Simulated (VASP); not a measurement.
# KZnCl3 (Pm-3m) in VASP: further runs

One crystal, KZnCl3, is run at these levels: PBE, PBE+D3(BJ); tasks: single point, relaxation of cell and atoms.

All numbers are computed with VASP 6.6.1; they aren't measurements. Logs are shortened: lines on timing, memory, paths and dates and some standing lists are left out, and cuts for length are marked.

**1. The crystal as given**

Symmetry: Pm-3m, No. 221, cubic system. Conventional cell: a = 4.900 Å, b = 4.900 Å, c = 4.900 Å, α = 90.00°, β = 90.00°, γ = 90.00°. K (site symmetry m-3m) has 12 Cl at 3.47 Å as nearest neighbours. Zn (site symmetry m-3m) has 6 Cl at 2.45 Å as nearest neighbours. Cl (site symmetry 4/mmm) is surrounded by 2 Zn at 2.45 Å.

The cell was built by a generator and needn't be a form met in nature.

**2. Single point, PBE**

The input, INCAR:

```
SYSTEM = KZnCl3
  ALGO = Normal
  EDIFF = 1E-6
  ENCUT = 520
  GGA = PE
  ISIF = 2
  ISMEAR = -1
  LASPH = .True.
  LCHARG = .True.
  LELF = .True.
  LREAL = .False.
  LVHAR = .True.
  LWAVE = .False.
  NBANDS = 29
  NELM = 60
  PREC = Accurate
  SIGMA = 0.02
```

The input, KPOINTS:

```
k-points
0
Gamma
  6 6 6
  0 0 0
```

The input, POSCAR:

```
KZnCl3
1.0
    4.9004194937      0.0000000000      0.0000000000
    0.0000000000      4.9004194937      0.0000000000
    0.0000000000      0.0000000000      4.9004194937
K Zn Cl
1 1 3
Direct
    0.0000000000      0.0000000000      0.0000000000
    0.5000000000      0.5000000000      0.5000000000
    0.5000000000      0.5000000000      0.0000000000
    0.5000000000      0.0000000000      0.5000000000
    0.0000000000      0.5000000000      0.5000000000
```

Potentials or basis: VASP PAW PBE potentials, release 64 (K_sv, Zn, Cl).

Started as:

```sh
$ cat potpaw_PBE.64/K_sv/POTCAR potpaw_PBE.64/Zn/POTCAR potpaw_PBE.64/Cl/POTCAR > POTCAR
$ mpirun -np 1 vasp_std > vasp.out
```

OUTCAR:

```text
SYSTEM = KZnCl3
   EDIFF = 1E-6
   ENCUT = 520
   GGA = PE
   ISIF = 2
   ISMEAR = -1
   LASPH = .True.
   LREAL = .False.
   NELM = 60
   PREC = Accurate

 ion  position               nearest neighbor table
   1  0.000  0.000  0.000-
   2  0.500  0.500  0.500-   3 2.45   4 2.45   5 2.45   3 2.45   4 2.45   5 2.45
   3  0.500  0.500  0.000-   2 2.45   2 2.45
   4  0.500  0.000  0.500-   2 2.45   2 2.45
   5  0.000  0.500  0.500-   2 2.45   2 2.45

  LATTYP: Found a simple cubic cell.
 ALAT       =     4.9004194937

  Lattice vectors:

 A1 = (   4.9004194937,   0.0000000000,   0.0000000000)
 A2 = (   0.0000000000,   4.9004194937,   0.0000000000)
 A3 = (   0.0000000000,   0.0000000000,   4.9004194937)

Analysis of symmetry for initial positions (statically):
=====================================================================
 Subroutine PRICEL returns:
 Original cell was already a primitive cell.

 Routine SETGRP: Setting up the symmetry group for a
 simple cubic supercell.

 Subroutine GETGRP returns: Found 48 space group operations
 (whereof 48 operations were pure point group operations)
 out of a pool of 48 trial point group operations.

The static configuration has the point symmetry O_h .

Analysis of symmetry for dynamics (positions and initial velocities):
=====================================================================
 Subroutine PRICEL returns:
 Original cell was already a primitive cell.

 Routine SETGRP: Setting up the symmetry group for a
 simple cubic supercell.

 Subroutine GETGRP returns: Found 48 space group operations
 (whereof 48 operations were pure point group operations)
 out of a pool of 48 trial point group operations.

The dynamic configuration has the point symmetry O_h .

 Subroutine INISYM returns: Found 48 space group operations
 (whereof 48 operations are pure point group operations),
 and found     1 'primitive' translations

----------------------------------------------------------------------------------------

                                     Primitive cell

  volume of cell :     117.6792

  direct lattice vectors                    reciprocal lattice vectors
     4.900419494  0.000000000  0.000000000     0.204064163  0.000000000  0.000000000
     0.000000000  4.900419494  0.000000000     0.000000000  0.204064163  0.000000000
     0.000000000  0.000000000  4.900419494     0.000000000  0.000000000  0.204064163

  length of vectors
     4.900419494  4.900419494  4.900419494     0.204064163  0.204064163  0.204064163

  position of ions in fractional coordinates (direct lattice)
     0.000000000  0.000000000  0.000000000
     0.500000000  0.500000000  0.500000000
     0.500000000  0.500000000  0.000000000
     0.500000000  0.000000000  0.500000000
     0.000000000  0.500000000  0.500000000

  ion indices of the primitive-cell ions
   primitive index   ion index
                 1           1
                 2           2
                 3           3
                 4           4
                 5           5

----------------------------------------------------------------------------------------

 KPOINTS: k-points

Automatic generation of k-mesh.
 Grid dimensions read from file:
 generate k-points for:    6    6    6

 Generating k-lattice:

  Cartesian coordinates                     Fractional coordinates (reciprocal lattice)
     0.034010694  0.000000000  0.000000000     0.166666667  0.000000000  0.000000000
     0.000000000  0.034010694  0.000000000     0.000000000  0.166666667  0.000000000
     0.000000000  0.000000000  0.034010694     0.000000000  0.000000000  0.166666667

  Length of vectors
     0.034010694  0.034010694  0.034010694

  Shift w.r.t. Gamma in fractional coordinates (k-lattice)
     0.000000000  0.000000000  0.000000000

 Subroutine IBZKPT returns following result:
 ===========================================

 Found     20 irreducible k-points:

 Following reciprocal coordinates:
            Coordinates               Weight
  0.000000  0.000000  0.000000      1.000000
  0.166667  0.000000  0.000000      6.000000
  0.333333  0.000000  0.000000      6.000000
  0.500000  0.000000  0.000000      3.000000
  0.166667  0.166667  0.000000     12.000000
  0.333333  0.166667  0.000000     24.000000
[... 12 lines left out ...]
  0.500000  0.500000  0.333333      6.000000
  0.500000  0.500000  0.500000      1.000000
   k-points           NKPTS =     20   k-points in BZ     NKDIM =     20   number of bands    NBANDS=     29
   number of dos      NEDOS =    301   number of ions     NIONS =      5
   total plane-waves  NPLWV =  46656
   dimension x,y,z NGX =    36 NGY =   36 NGZ =   36
   dimension x,y,z NGXF=    72 NGYF=   72 NGZF=   72
   ions per type =               1   1   3
   NGX,Y,Z   is equivalent  to a cutoff of  12.21, 12.21, 12.21 a.u.
   NGXF,Y,Z  is equivalent  to a cutoff of  24.43, 24.43, 24.43 a.u.
 SYSTEM =  KZnCl3
   PREC   = accura    normal or accurate (medium, high low for compatibility)
   ISTART =      0    job   : 0-new  1-cont  2-samecut
   ICHARG =      2    charge: 1-file 2-atom 10-const
   ISPIN  =      1    spin polarized calculation?
   LNONCOLLINEAR =      F non collinear calculations
   LSORBIT =      F    spin-orbit coupling
   LASPH  =      T    aspherical Exc in radial PAW
   ENCUT  =  520.0 eV  38.22 Ry    6.18 a.u.   9.11  9.11  9.11*2*pi/ulx,y,z
   NELM   =     60;   NELMIN=  2; NELMDL= -5     # of ELM steps
   EDIFF  = 0.1E-05   stopping-criterion for ELM
   LREAL  =      F    real-space projection
   EDIFFG = 0.1E-04   stopping-criterion for IOM
   NSW    =      0    number of steps for IOM
   IBRION =     -1    ionic relax: 0-MD 1-quasi-New 2-CG
   NFREE  =      0    steps in history (QN), initial steepest desc. (CG)
   ISIF   =      2    stress and relaxation
   ISYM   =      2    0-nonsym 1-usesym 2-fastsym
   POTIM  = 0.5000    time-step for ionic-motion
   TEBEG  =    0.0;   TEEND  =   0.0 temperature during run
   PSTRESS=    0.0 pullay stress
   NELECT =      42.0000    total number of electrons
   NUPDOWN=      -1.0000    fix difference up-down
   EMIN   =  10.00;   EMAX   =-10.00  energy-range for DOS
   EFERMI =   0.00;   METHOD = LEGACY
   ISMEAR =    -1;   SIGMA  =   0.02  broadening in eV -4-tet -1-fermi 0-gaus
   EFERMI_NEDOS =   21; number of points for ismear=-14 and -15
   IALGO  =     38    algorithm
   IMIX   =      4    mixing-type and parameters
     AMIX     =   0.40;   BMIX     =  1.00
     AMIX_MAG =   1.60;   BMIX_MAG =  1.00
  volume/ion in A,a.u.               =      23.54       158.83
  Fermi-wavevector in a.u.,A,eV,Ry     =   1.161247  2.194439 18.347388  1.348495
  Thomas-Fermi vector in A             =   2.297821
   LORBIT       =      0    0 simple, 1 ext, 2 COOP (PROOUT), +10 PAW based schemes
   GGA     = PE    functional components
[... 5 lines left out ...]
 non-spin polarized calculation
  energy-cutoff  :      520.00
  volume of cell :      117.68
 maximum number of plane-waves:      3191
   NGX = 19   NGY = 19   NGZ = 19

 number of electron      42.0000012 magnetization

 Free energy of the ion-electron system (eV)
  ---------------------------------------------------
  ext. energy  EPLUGINS =         0.00000000
  ---------------------------------------------------
  free energy    TOTEN  =       -14.64243641 eV

  energy without entropy =      -14.64243641  energy(sigma->0) =      -14.64243641

 E-fermi :   0.6451     XC(G=0):  -8.7701

 val. band max:        0.0875011044   @ k =   0.5000   0.5000   0.5000
 cond. band min:       1.7028059842   @ k =   0.0000   0.0000   0.0000
 fundamental gap:      1.6153048798
 Fermi energy:         0.6451230156

 k-point     1 :       0.0000    0.0000    0.0000
  band No.  band energies     occupation
      1     -27.7740      2.00000
      2     -13.9227      2.00000
      3     -12.9064      2.00000
      4     -12.9064      2.00000
      5     -11.2566      2.00000
      6     -11.2566      2.00000
[... 21 lines left out ...]
     28       8.0829      0.00000
     29      11.4908      0.00000

 k-point     2 :       0.1667    0.0000    0.0000
  band No.  band energies     occupation
      1     -27.7738      2.00000
      2     -13.8717      2.00000
      3     -12.9623      2.00000
      4     -12.9038      2.00000
      5     -11.2550      2.00000
      6     -11.2550      2.00000
[... 21 lines left out ...]
     28       8.3696      0.00000
     29      11.1000      0.00000

 k-point     3 :       0.3333    0.0000    0.0000
  band No.  band energies     occupation
      1     -27.7733      2.00000
      2     -13.7471      2.00000
      3     -13.0944      2.00000
      4     -12.8988      2.00000
      5     -11.2519      2.00000
      6     -11.2519      2.00000
[... 21 lines left out ...]
     28       9.1475      0.00000
     29       9.9616      0.00000

 k-point     4 :       0.5000    0.0000    0.0000
  band No.  band energies     occupation
      1     -27.7730      2.00000
      2     -13.6620      2.00000
      3     -13.1821      2.00000
      4     -12.8962      2.00000
      5     -11.2503      2.00000
      6     -11.2503      2.00000
[... 21 lines left out ...]
     28       9.7327      0.00000
     29      10.0489      0.00000

 k-point     5 :       0.1667    0.1667    0.0000
  band No.  band energies     occupation
      1     -27.7735      2.00000
      2     -13.8202      2.00000
      3     -12.9841      2.00000
      4     -12.9310      2.00000
      5     -11.2535      2.00000
      6     -11.2471      2.00000
[... 21 lines left out ...]
     28       8.6564      0.00000
     29      10.8063      0.00000
[... 382 lines left out ...]
     28       9.2980      0.00000
     29      10.1794      0.00000

 k-point    18 :       0.5000    0.3333    0.3333
  band No.  band energies     occupation
      1     -27.7718      2.00000
      2     -13.2956      2.00000
      3     -13.1731      2.00000
      4     -13.0922      2.00000
      5     -11.2737      2.00000
      6     -11.2561      2.00000
[... 21 lines left out ...]
     28       9.7215      0.00000
     29       9.7858      0.00000

 k-point    19 :       0.5000    0.5000    0.3333
  band No.  band energies     occupation
      1     -27.7715      2.00000
      2     -13.1854      2.00000
      3     -13.1657      2.00000
      4     -13.1657      2.00000
      5     -11.2724      2.00000
      6     -11.2677      2.00000
[... 21 lines left out ...]
     28       9.3160      0.00000
     29      10.0055      0.00000

 k-point    20 :       0.5000    0.5000    0.5000
  band No.  band energies     occupation
      1     -27.7713      2.00000
      2     -13.1541      2.00000
      3     -13.1541      2.00000
      4     -13.1541      2.00000
      5     -11.2816      2.00000
      6     -11.2816      2.00000
[... 21 lines left out ...]
     28       9.2883      0.00000
     29       9.2883      0.00000

------------------------ aborting loop because EDIFF is reached ----------------------------------------

  FORCE on cell =-STRESS in cart. coord.  units (eV):
  Direction    XX          YY          ZZ          XY          YZ          ZX
  --------------------------------------------------------------------------------------
  -------------------------------------------------------------------------------------
  Total        1.2075007      1.2075007      1.2075007     -0.0000000      0.0000000     -0.0000000
  in kB       16.4398636     16.4398636     16.4398636     -0.0000000      0.0000000     -0.0000000
  external PRESSURE =      16.4398636 kB  Pullay stress =       0.0000000 kB

 VOLUME and BASIS-vectors are now :
 -----------------------------------------------------------------------------
  energy-cutoff  :      520.00
  volume of cell :      117.68
      direct lattice vectors                 reciprocal lattice vectors
     4.900419494  0.000000000  0.000000000     0.204064163  0.000000000  0.000000000
     0.000000000  4.900419494  0.000000000     0.000000000  0.204064163  0.000000000
     0.000000000  0.000000000  4.900419494     0.000000000  0.000000000  0.204064163

 POSITION                                       TOTAL-FORCE (eV/Angst)
 -----------------------------------------------------------------------------------
      0.00000      0.00000      0.00000         0.000000      0.000000      0.000000
      2.45021      2.45021      2.45021         0.000000      0.000000      0.000000
      2.45021      2.45021      0.00000         0.000000      0.000000      0.000000
      2.45021      0.00000      2.45021         0.000000      0.000000      0.000000
      0.00000      2.45021      2.45021         0.000000      0.000000      0.000000
 -----------------------------------------------------------------------------------
    total drift:                                0.000000      0.000000      0.000000

  FREE ENERGIE OF THE ION-ELECTRON SYSTEM (eV)
  ---------------------------------------------------
  free  energy   TOTEN  =       -14.6424364065 eV

  energy  without entropy=      -14.6424364065  energy(sigma->0) =      -14.64243641
```

Wall time 23 s (1 thread of Intel Xeon 6975P-C (Granite Rapids), shared host); peak memory 0.23 GiB.

What came out:

```
Free energy            : -14.6424 eV
Pressure               : 1.6 GPa
Band gap on the k mesh : 1.62 eV, indirect (least direct gap 2.12 eV)
```

A k mesh can miss the band edges. PBE gaps usually lie below the measured ones, often by a third to a half.

**3. Relaxation of cell and atoms, PBE+D3(BJ)**

This run uses another cell than the first one, of 22.59 Å³/atom, 0.960 times its volume.

The input, INCAR:

```
SYSTEM = KZnCl3
PREC     = Accurate       ! precision mode
ENCUT    = 600            ! plane-wave cutoff, eV
EDIFF    = 1E-6           ! SCF threshold, eV
ISMEAR   = -1             ! smearing method
SIGMA    = 0.02           ! smearing width, eV
LREAL    = .FALSE.        ! projectors in reciprocal space
LASPH    = .TRUE.         ! aspherical terms in the spheres
NELM     = 80             ! most SCF steps
ALGO     = Normal         ! electronic algorithm
ISIF     = 3              ! what is computed and relaxed
LWAVE    = .FALSE.        ! write WAVECAR
LCHARG   = .FALSE.        ! write CHGCAR
GGA      = PE             ! functional
IVDW     = 12             ! dispersion correction
IBRION   = 2              ! ionic algorithm
NSW      = 100            ! ionic steps
EDIFFG   = -0.01          ! ionic threshold
```

The input, KPOINTS:

```
Automatic mesh
0
G
  4 4 4
  0 0 0
```

Edit POSCAR of step 2 so:

```diff
@@ -2,5 +2,5 @@
 1.0
-    4.9004194937      0.0000000000      0.0000000000
-    0.0000000000      4.9004194937      0.0000000000
-    0.0000000000      0.0000000000      4.9004194937
+    4.8339970360      0.0000000000      0.0000000000
+    0.0000000000      4.8339970360      0.0000000000
+    0.0000000000      0.0000000000      4.8339970360
 K Zn Cl
```

Potentials or basis: VASP PAW PBE potentials, release 64 (K_sv, Zn, Cl).

Started as:

```sh
$ cat potpaw_PBE.64/K_sv/POTCAR potpaw_PBE.64/Zn/POTCAR potpaw_PBE.64/Cl/POTCAR > POTCAR
$ mpirun -np 1 vasp_std > vasp.out
```

Wall time 36 s (1 thread of Intel Xeon 6975P-C (Granite Rapids), shared host); peak memory 0.27 GiB.

The run converged. Its results:

```yaml
Free_energy: -15.8101 eV
Relaxed_volume: 23.61 Å³/atom
Relaxed_cell: a = 4.906 Å, b = 4.906 Å, c = 4.906 Å, α = 90.00°, β = 90.00°, γ = 90.00°
Space_group_after_relaxing_to_0.05_Å: Pm-3m (No. 221)
Energy_gained_by_relaxing: 5.9 meV/atom
Ionic_steps: 3
Pressure_after_relaxing: 0.0 GPa
Band_gap_on_the_k_mesh: 1.60 eV, indirect (least direct gap 2.10 eV)
Dispersion_energy_per_atom: -0.233 eV
```

Step by step:
| step | energy change (eV) | largest force (eV/Å) | pressure (GPa) | volume (Å³) |
| --- | --- | --- | --- | --- |
| 1 | 0.0000 | 0.0000 | 1.95 | 112.96 |
| 2 | -0.0292 | 0.0000 | 0.18 | 117.50 |
| 3 | -0.0294 | 0.0000 | -0.01 | 118.05 |

Final structure:
```xyz
5
Lattice="4.9056 0.0000 0.0000 0.0000 4.9056 0.0000 0.0000 0.0000 4.9056" Properties=species:S:1:pos:R:3 pbc="T T T"
K     0.0000    0.0000    0.0000
Zn    2.4528    2.4528    2.4528
Cl    2.4528    2.4528    0.0000
Cl    2.4528    0.0000    2.4528
Cl    0.0000    2.4528    2.4528
```

Levels at points of the mesh, in eV from the valence-band top:
| k point | band 18 | band 19 | band 20 | band 21 | band 22 | band 23 | band 24 | band 25 |
| --- | --- | --- | --- | --- | --- | --- | --- | --- |
| (0.00, 0.00, 0.00) | -0.80 | -0.50 | -0.50 | -0.50 | 1.60 | 5.58 | 7.09 | 7.09 |
| (0.50, 0.00, 0.00) | -1.05 | -1.05 | -0.67 | -0.67 | 4.57 | 7.51 | 7.77 | 8.58 |
| (0.50, 0.50, 0.00) | -1.11 | -1.11 | -0.05 | -0.02 | 6.52 | 7.54 | 7.54 | 8.60 |
| (0.50, 0.50, 0.50) | -0.03 | 0.00 | 0.00 | 0.00 | 6.42 | 6.42 | 6.42 | 6.78 |

A k mesh can miss the band edges. Expect the measured gap to be larger: semilocal functionals such as PBE lack the derivative discontinuity.
